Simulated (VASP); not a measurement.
Given:

```
MgSe
1.0
    0.00000     2.68349     2.68349
    2.68349     0.00000     2.68349
    2.68349     2.68349     0.00000
Mg Se
1 1
Direct
  0.00000   0.00000   0.00000
  0.50000   0.50000   0.50000
```

All values below come from revTPSS meta-GGA, VASP's PBE PAW potentials (set 64) (plane waves; VASP). Run with 520 eV cut-off, 8×8×8 Γ-centred mesh, Gaussian smearing of 0.050 eV, potentials Mg Se.

Give the stress tensor in GPa (positive for a compressed cell).

```
4.52  0.00  0.00
0.00  4.52  0.00
0.00  0.00  4.52
```
The pressure is its mean diagonal, 4.52 GPa.

The compound is MgSe in the rock salt structure. This cell is one point of a volume scan, at 0.94 of the reference volume.
